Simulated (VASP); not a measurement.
Computed with PBEsol GGA, VASP's PBE PAW potentials (set 64) (plane waves; VASP 6.6.1).

VASP input:

### INCAR
```
ISMEAR = -5   ! tetrahedra, Bloechl
LWAVE = F
ALGO = Normal   ! blocked Davidson
ENCUT = 520
SYSTEM = HgO
NEDOS = 601
LEFG = T
GGA = PS   ! PBEsol
LASPH = T   ! aspherical one-centre terms
EDIFF = 1E-7
NELM = 100
PREC = Accurate
ISIF = 2   ! forces and stress, cell fixed
LMAXMIX = 6   ! l cut-off of mixed one-centre charges
LORBIT = 11   ! lm-projected
LCHARG = T
LREAL = F   ! projection in real space or not
```

POSCAR:
```
HgO
1.0
  3.5974708795   0.0000000000   0.0000000000
 -1.7987354397   3.1155009991   0.0000000000
  0.0000000000   0.0000000000   8.7318933798
Hg O
3 3
Direct
  0.2464021810   0.2464021810   0.5000000000
  0.7535978190   1.0000000000   0.8333330000
  0.0000000000   0.7535978190   0.1666670000
  0.5340392086   0.5340392086   0.0000000000
  0.4659607914   1.0000000000   0.3333330000
  1.0000000000   0.4659607914   0.6666670000
```

**KPOINTS**
```
Automatic
0
gamma
  8 8 3
```

POTCAR, in this order: Hg O (PBE.64 set). Program: vasp_std.

Output of the run:

### OSZICAR
```
       N       E                     dE             d eps       ncg     rms          rms(c)
DAV:   1     0.473139923202E+03    0.47314E+03   -0.28937E+04  1600   0.166E+03
DAV:   2     0.846029860615E+01   -0.46468E+03   -0.45247E+03  1744   0.427E+02
DAV:   3    -0.237077937041E+02   -0.32168E+02   -0.31900E+02  1944   0.113E+02
DAV:   4    -0.241020498754E+02   -0.39426E+00   -0.39405E+00  1664   0.137E+01
DAV:   5    -0.241052547320E+02   -0.32049E-02   -0.32047E-02  1896   0.111E+00    0.234E+01
DAV:   6    -0.194399173390E+02    0.46653E+01   -0.24375E+01  2376   0.530E+01    0.166E+01
DAV:   7    -0.192893304321E+02    0.15059E+00   -0.28304E+00  1600   0.133E+01    0.983E+00
DAV:   8    -0.192753608256E+02    0.13970E-01   -0.11653E+00  1752   0.665E+00    0.211E+00
DAV:   9    -0.191997352754E+02    0.75626E-01   -0.30878E-01  2208   0.420E+00    0.412E-01
DAV:  10    -0.192016031325E+02   -0.18679E-02   -0.28087E-02  1672   0.110E+00    0.182E-01
DAV:  11    -0.192016001826E+02    0.29499E-05   -0.11102E-03  1896   0.221E-01    0.839E-02
DAV:  12    -0.192015900467E+02    0.10136E-04   -0.25967E-04  1760   0.105E-01    0.181E-02
DAV:  13    -0.192015921135E+02   -0.20667E-05   -0.23734E-05  1760   0.309E-02    0.631E-03
DAV:  14    -0.192015923606E+02   -0.24718E-06   -0.19900E-06  1752   0.862E-03    0.196E-03
DAV:  15    -0.192015923876E+02   -0.26980E-07   -0.10623E-07  1056   0.197E-03
   1 F= -.19201592E+02 E0= -.19201592E+02  d E =0.000000E+00
```

OUTCAR:
```
------------------------ aborting loop because EDIFF is reached ----------------------------------------
  FORCE on cell =-STRESS in cart. coord.  units (eV):
  Direction    XX          YY          ZZ          XY          YZ          ZX
  --------------------------------------------------------------------------------------
  Total        0.0168071      0.0168071     -0.0273933      0.0000000      0.0000000      0.0000000
  in kB        0.2751498      0.2751497     -0.4484576      0.0000000      0.0000000      0.0000000
  external PRESSURE =       0.0339473 kB  Pullay stress =       0.0000000 kB
  volume of cell :       97.87
      direct lattice vectors                 reciprocal lattice vectors
     3.597470879  0.000000000  0.000000000     0.277973063  0.160487832  0.000000000
    -1.798735440  3.115500999  0.000000000     0.000000000  0.320975663  0.000000000
     0.000000000  0.000000000  8.731893380     0.000000000  0.000000000  0.114522699
  FREE ENERGIE OF THE ION-ELECTRON SYSTEM (eV)
  ---------------------------------------------------
  free  energy   TOTEN  =       -19.2015923876 eV

  energy  without entropy=      -19.2015923876  energy(sigma->0) =      -19.20159239

 total charge

# of ion       s       p       d       tot
------------------------------------------
    1        0.727   0.334   9.379  10.441
    2        0.727   0.334   9.379  10.441
    3        0.727   0.334   9.379  10.441
    4        1.579   3.292   0.000   4.870
    5        1.579   3.292   0.000   4.870
    6        1.579   3.292   0.000   4.870
--------------------------------------------------
tot          6.917  10.878  28.138  45.933

 Electric field gradients after diagonalization (V/A^2)
 (convention: |V_zz| > |V_xx| > |V_yy|)
----------------------------------------------------------------------
 ion       V_xx      V_yy      V_zz     asymmetry (V_yy - V_xx)/ V_zz
----------------------------------------------------------------------
   1     354.836   296.237  -651.073       0.090
   2     354.836   296.237  -651.073       0.090
   3     354.837   296.237  -651.074       0.090
   4      81.920    35.651  -117.571       0.394
   5      81.919    35.649  -117.568       0.394
   6      81.919    35.649  -117.568       0.394
```
(Selected blocks of OUTCAR.)

### OUTCAR
```
 val. band max:        0.9435229942   @ k =   0.2500  -0.0000   0.3333

 cond. band min:       2.1561778697   @ k =   0.0000   0.0000   0.0000


 Fermi energy:         0.9466182271

 k-point     1 :       0.0000    0.0000    0.0000
  band No.  band energies     occupation
      1     -16.7102      2.00000
      2     -16.0385      2.00000
      3     -16.0383      2.00000
      4      -6.0411      2.00000
      5      -6.0411      2.00000
      6      -5.5202      2.00000
      7      -5.4066      2.00000
      8      -5.4066      2.00000
      9      -4.8994      2.00000
     10      -4.6237      2.00000
     11      -4.4422      2.00000
     12      -4.4422      2.00000
     13      -4.2289      2.00000
     14      -4.2289      2.00000
     15      -4.0632      2.00000
     16      -4.0632      2.00000
     17      -4.0221      2.00000
     18      -3.8295      2.00000
     19      -2.5538      2.00000
     20      -2.5538      2.00000
     21      -1.2895      2.00000
     22      -1.1841      2.00000
     23      -0.7275      2.00000
     24      -0.7274      2.00000
     25       0.4802      2.00000
     26       0.8012      2.00000
     27       0.8012      2.00000
     28       2.1562      0.00000
     29       4.2567      0.00000
     30       4.2567      0.00000
     31       7.9803      0.00000
     32       7.9804      0.00000

 k-point     2 :       0.1250   -0.0000    0.0000
  band No.  band energies     occupation
      1     -16.6630      2.00000
      2     -16.0324      2.00000
      3     -16.0204      2.00000
      4      -6.0708      2.00000
      5      -6.0278      2.00000
      6      -5.4726      2.00000
      7      -5.3416      2.00000
      8      -5.2638      2.00000
      9      -4.8906      2.00000
     10      -4.6237      2.00000
     11      -4.4573      2.00000
     12      -4.3744      2.00000
     13      -4.2578      2.00000
     14      -4.2320      2.00000
     15      -4.1163      2.00000
     16      -4.0696      2.00000
...
```

Without a dispersion term in the relaxation, distances and binding between the weakly bound layers, chains or molecules are unreliable, and so is what depends on them. Unless said otherwise, spin-orbit coupling is left out, though it shifts the bands of the heavy elements here.

The structure comes from a computed database's HgO entry (P3_121); how it stands against other phases isn't given here. It was relaxed first.
